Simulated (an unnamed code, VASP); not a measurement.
# Si in two plane-wave programs

One calculation is typed for both programs; each brings its own data sets. How far apart do they land? The cell is taken from a series of runs on this material, whose earlier steps may have relaxed, scaled, displaced or heated it; both programs get it as it stands.

Calculated with the unnamed code; plane waves, with VASP 6.6.1 beside it; r2SCAN.

### 1. Starting point

Symmetry: Fd-3m, No. 227, cubic system. Conventional cell: a = 5.430 Å, b = 5.430 Å, c = 5.430 Å, α = 90.00°, β = 90.00°, γ = 90.00°. Si has 4 Si at 2.35 Å nearest.

### 2. The unnamed code: relaxation of cell and atoms, r2SCAN

The unnamed code runs on its PAW soft_1 files.

The relaxed volume is the usual yardstick between codes: in a stiff, nearly cubic crystal its relative difference is about their pressure difference at one cell divided by the bulk modulus.

input.yaml reads:

```yaml
crystal:
  lattice:
    - [0.0, 5.43, 5.43]
    - [5.43, 0.0, 5.43]
    - [5.43, 5.43, 0.0]
  atoms:
    - { symbol: Si, position: [0.25, 0.25, 0.25] }
    - { symbol: Si, position: [0.375, 0.375, 0.375] }
    - { symbol: Si, position: [0.25, 0.25, 0.75] }
    - { symbol: Si, position: [0.375, 0.375, 0.875] }
    - { symbol: Si, position: [0.25, 0.75, 0.25] }
    - { symbol: Si, position: [0.375, 0.875, 0.375] }
    - { symbol: Si, position: [0.25, 0.75, 0.75] }
    - { symbol: Si, position: [0.375, 0.875, 0.875] }
    - { symbol: Si, position: [0.75, 0.25, 0.25] }
    - { symbol: Si, position: [0.875, 0.375, 0.375] }
    - { symbol: Si, position: [0.75, 0.25, 0.75] }
    - { symbol: Si, position: [0.875, 0.375, 0.875] }
    - { symbol: Si, position: [0.75, 0.75, 0.25] }
    - { symbol: Si, position: [0.875, 0.875, 0.375] }
    - { symbol: Si, position: [0.75, 0.75, 0.75] }
    - { symbol: Si, position: [0.875, 0.875, 0.875] }
kpoints:
  mp_grid: { grid: [4, 4, 4] }
scf:
  occupations: { method: fermi_dirac, width: 0.02 }
hamiltonian:
  xc: r2scan
  pseudopotentials: { kind: paw, paw: { folder: soft_1 } }
basis:
  ecutwfc: 600
output:
  forces: true
  stress: true
relax:
  f_tol: 0.005
  max_steps: 70
  cell: { stress_tol: 0.02, p_target: 0 }
```

The run is started by

```
$ dft run input.yaml --threads 4 --pin off --max-ram 10240MiB --backend cpu --events-out ev --progress --plain --runs-dir out
```

Numbers of over 12 decimals in the logs are rounded to 6 here.

The program printed:

```text
Engine: dft, aarch64-unknown-linux-gnu
Pseudopotentials: kind: paw
Pseudopotential: Si, paw, valence charge 4, recommended cutoff 500 eV (meta_gga), soft_1/Si.paw
Functional definition: r2SCAN
  parameter k0 = 0.174
  parameter k1 = 0.065
  parameter a1 = 4.9479
  exchange = r2scan_x(k0 = k0, k1 = k1, a1 = a1)
  correlation = r2scan_c
Crystal: 16 atoms, lattice volume = 320.206 Å³
Basis set: ecut = 600 eV, 10777 PW (Γ), exchange–correlation on 256×256×256 points (64 copies of the dense FFT grid, shifted against one another)
Bands: 48, of which v1, the nominal top of the filled ones, is band 32 counted from 1 (31 counted from 0)
Symmetry: 384 space group operations
Space group: Fd-3m (ITA 227), of the structure as read, at distance tolerance 6.8e-5 Å
k-points: 8 of 64
Non-local potential: Si, projectors of the file, l = 0: 2, l = 1: 2, l = 2: 1
PAW form: soft (Blöchl's): semilocal exchange-correlation on the pseudo side does not see the compensation charge
PAW frozen core: Si, regenerated for the run's functional (the file was generated under x = pbe(κ = 0.804, μ = 0.219515), c = pbe(β = 0.066725))
PAW one-centre angular grid: Si, 302 points (default); XC on 160 Gauss nodes
Initial density: superposition of atomic densities (chi_scale 0.1, normalization cell)
Initial wavefunctions: pseudopotential atomic-orbital guess
Functional: x = r2scan, c = r2scan; τ floored in thin density (d = 2e-4 eV/Å³)
SCF iter   1: F=—  HF=-10224.882587 eV  |F-HF|=—  |Δ(HF+E_count)|=         —  Δρ=4.61e-2  dr2=5.89e0  dr2_τ=1.08e-1  ethr=3.10e-3  ⟨swp⟩=9.4  Hψ=2106  notcnv=0  defer=10
preconditioner: auto → Resta (q_TF=auto, 2.086 Å⁻¹)  ε∞=4.8  [insulator: Δε(μ)=0.955 eV  Ē_g=8.554 eV  σ=0.020 eV  W_gap=1.00  n_scr=58 (ndim 8)  ℏωp=16.6 eV  f_vac=0.000  D(μ)=0.00/eV (n_scr^D=0)  ε∞_Penn≈4.8]
SCF iter   2: F=—  HF=-10224.909165 eV  |F-HF|=—  |Δ(HF+E_count)|=   2.66e-2  Δρ=2.78e-2  dr2=2.20e0  dr2_τ=5.54e-3  ethr=3.10e-3  ⟨swp⟩=2.4  Hψ=521  notcnv=0  defer=69
SCF iter   3: F=—  HF=-10225.033667 eV  |F-HF|=—  |Δ(HF+E_count)|=   1.25e-1  Δρ=2.05e-3  dr2=1.83e-2  dr2_τ=1.22e-4  ethr=3.10e-3  ⟨swp⟩=3.2  Hψ=569  notcnv=0  defer=21
automatic band count: iteration 3 solves 42 bands in place of 48: the levels show a gap, and the empty bands left out lie too high to hold charge; the band table lists the bands solved (type scf.n_extra_bands for more)
SCF iter   4: F=—  HF=-10225.039893 eV  |F-HF|=—  |Δ(HF+E_count)|=   6.23e-3  Δρ=5.72e-4  dr2=7.56e-4  dr2_τ=2.09e-5  ethr=2.86e-5  ⟨swp⟩=3.4  Hψ=693  notcnv=0  defer=21
SCF iter   5: F=—  HF=-10225.040598 eV  |F-HF|=—  |Δ(HF+E_count)|=   7.05e-4  Δρ=6.31e-5  dr2=1.03e-5  dr2_τ=1.18e-7  ethr=1.18e-6  ⟨swp⟩=2.2  Hψ=558  notcnv=0  defer=21
SCF iter   6: F=—  HF=-10225.040714 eV  |F-HF|=—  |Δ(HF+E_count)|=   1.17e-4  Δρ=7.59e-6  dr2=2.27e-7  dr2_τ=1.47e-9  ethr=1.60e-8  ⟨swp⟩=2.9  Hψ=582  notcnv=0  defer=21
SCF iter   7: F=-10225.040715 eV  HF=-10225.040715 eV  |F-HF|=4.69e-10  |Δ(HF+E_count)|=   6.34e-8  Δρ=8.85e-7  dr2=1.42e-9  dr2_τ=1.54e-11  ethr=1.56e-10  ⟨swp⟩=5.0  Hψ=1153  notcnv=0
SCF 1 converged in 7 iterations: F = -10225.040715 eV  dr2 = 1.42e-9
  greatest PAW one-centre occupation: 0.629 electrons in one spin orbital (limit 2), on the Si atom at site 15 (counted from 0), in its partial waves of l = 0
relax step   1: F+E_penalty+E_count = -10225.04071455 eV  Δ(F+E_penalty+E_count) = +0.000e0 eV  max|allowed force component| = 2.790e-17 eV/Å  Δτ_max = 0.0000 Å  P = +0.768 GPa  Ω = 320.206 Å³  (7 SCF iters, dr2 threshold 1.00e-7 eV, accepted)
[...]
relax step   2: F+E_penalty+E_count = -10225.04637820 eV  Δ(F+E_penalty+E_count) = -5.664e-3 eV  max|allowed force component| = 7.438e-17 eV/Å  Δτ_max = 0.0000 Å  P = +0.113 GPa  Ω = 322.328 Å³  energy of the carried Pulay correction = -1.479e-4 eV  (4 SCF iters, dr2 threshold 1.47e-6 eV, accepted)
[...]
relax step   3: F+E_penalty+E_count = -10225.04648561 eV  Δ(F+E_penalty+E_count) = -1.074e-4 eV  max|allowed force component| = 8.016e-17 eV/Å  Δτ_max = 0.0000 Å  P = +0.002 GPa  Ω = 322.698 Å³  energy of the carried Pulay correction = -1.736e-4 eV  (4 SCF iters, dr2 threshold 3.21e-8 eV, accepted)
[...]
relax step   4: F+E_penalty+E_count = -10225.04666638 eV  Δ(F+E_penalty+E_count) = -1.808e-4 eV  max|allowed force component| = 6.841e-17 eV/Å  Δτ_max = 0.0000 Å  P = +0.002 GPa  Ω = 322.698 Å³  stress off target by 1.98e-3 GPa  SCF on the basis re-selected at this cell (its energy is not comparable with the rows above)  (5 SCF iters)
basis re-selected at this cell: Δ(F+E_penalty+E_count) = -1.808e-4 eV, ΔP = +0.000 GPa vs the last step (what re-selecting the basis moved, of the pressure what is left beyond the Pulay correction that the steps carried, after the strain that the cell walked since its last selection, with what the two solves' SCF thresholds leave and, on support functions, any second-order correction that the steps lacked; it is no m [...]
SCF converged after 5 iterations
Free energy (F): -10225.046666 eV
Harris-Foulkes:  -10225.046666 eV  (|F-HF|=3.64e-12)
Internal energy: -10225.046666 eV  (E = F + TS)
E sigma→0 (E₀):  -10225.046666 eV
Fermi energy:    6.468173 eV
--- Per-component energies (eV) ---
  E_band       = 50.680876
  E_kinetic    = 650.411544
  E_local      = -387.727102  (includes V_loc(G=0)·N_el)
  E_nonlocal   = 353.733546
  E_hartree    = 119.950157
  E_xc         = -842.313340
  E_vxc        = -811.351879  (∫ρ·V_xc dr)
  E_paw        = -8294.106741  (= ΣΔE_a)
  E_vpaw       = -25.721422  (= ΣTr[D̂ρ^β])
  E_aug_tail   = 0.000133  (compensation charges beyond the density's cutoff)
  E_vtau       = 31.435704  (kinetic-family band-sum trace: ∫τ·v_τ [+ j·A + Jᵃ·Aᵃ] dr)
  E_ewald      = -1823.771933
  E_core_change = -1.222929  (= ΣΔE_core)
  E_smearing   = -0.000000  (= −TS)
  E_closure    = -0.000000  (closes the sum)
  Σ components = -10225.046666   (vs F -10225.046666, Δ=0.00e0)
--- Forces (eV/Å), atoms counted from 1 ---
  atom   1  Si    -0.00000000    -0.00000000    -0.00000000
  atom   2  Si     0.00000000     0.00000000     0.00000000
  atom   3  Si     0.00000000    -0.00000000    -0.00000000
  atom   4  Si     0.00000000     0.00000000     0.00000000
  atom   5  Si    -0.00000000    -0.00000000    -0.00000000
  atom   6  Si     0.00000000     0.00000000     0.00000000
  atom   7  Si    -0.00000000    -0.00000000    -0.00000000
  atom   8  Si     0.00000000     0.00000000     0.00000000
  atom   9  Si    -0.00000000    -0.00000000    -0.00000000
  atom  10  Si     0.00000000     0.00000000     0.00000000
  atom  11  Si     0.00000000    -0.00000000    -0.00000000
  atom  12  Si     0.00000000     0.00000000     0.00000000
  atom  13  Si    -0.00000000    -0.00000000    -0.00000000
  atom  14  Si     0.00000000     0.00000000     0.00000000
  atom  15  Si    -0.00000000    -0.00000000    -0.00000000
  atom  16  Si     0.00000000     0.00000000     0.00000000
  max |Σ_I F_I| component: 1.67e-16 eV/Å
--- Stress (GPa, compression-positive) ---
        0.001976      -0.000000      -0.000000
        0.000000       0.001976      -0.000000
       -0.000000       0.000000       0.001976
  P = ⅓ Tr σ = 0.0020 GPa (0.020 kbar)
--- Relaxed structure (3 steps of the walk, 3 accepted, 1 SCFs on fresh bases) ---
  F+E_penalty+E_count = -10225.04666638 eV   max|allowed force component| = 6.841e-17 eV/Å   (the final SCF, on the basis selected at the relaxed cell)
  cell:  # Å, volume = 322.6976 Å³
    - [0, 5.444048, 5.444048]
    - [5.444048, 0, 5.444048]
    - [5.444048, 5.444048, 0]
  atoms:
    - { symbol: Si, position: [0.250000, 0.250000, 0.250000] }
    - { symbol: Si, position: [0.375000, 0.375000, 0.375000] }
    - { symbol: Si, position: [0.250000, 0.250000, 0.750000] }
    - { symbol: Si, position: [0.375000, 0.375000, 0.875000] }
    - { symbol: Si, position: [0.250000, 0.750000, 0.250000] }
    - { symbol: Si, position: [0.375000, 0.875000, 0.375000] }
    - { symbol: Si, position: [0.25, 0.750000, 0.750000] }
    - { symbol: Si, position: [0.375000, 0.875000, 0.875000] }
    - { symbol: Si, position: [0.750000, 0.250000, 0.250000] }
    - { symbol: Si, position: [0.875000, 0.375000, 0.375000] }
    - { symbol: Si, position: [0.750000, 0.25, 0.750000] }
    - { symbol: Si, position: [0.875000, 0.375000, 0.875000] }
    - { symbol: Si, position: [0.750000, 0.750000, 0.25] }
    - { symbol: Si, position: [0.875000, 0.875000, 0.375000] }
    - { symbol: Si, position: [0.750000, 0.750000, 0.750000] }
    - { symbol: Si, position: [0.875000, 0.875000, 0.875000] }
```

Together with a second run for the bands and any earlier pass of the relaxation (not shown), it took 53 s on 4 threads of Arm Neoverse V1, shared host.

(Part 1 of 2 ends here.)

[Lines on the potential files, build, host, timing and source positions are cut from VASP's logs without a mark.]

[Logs are printed without paths, hosts, clocks, repeated set-up lines and the standing remarks that a program may print on its own settings, such as how far it seeks lower states.]

[Hosts, paths, dates, database ids (printed as entryN), source tags and the programs' standing remarks are cut or masked in the printed files.]

[VASP runs that did not converge can be left out without a line of their own.]
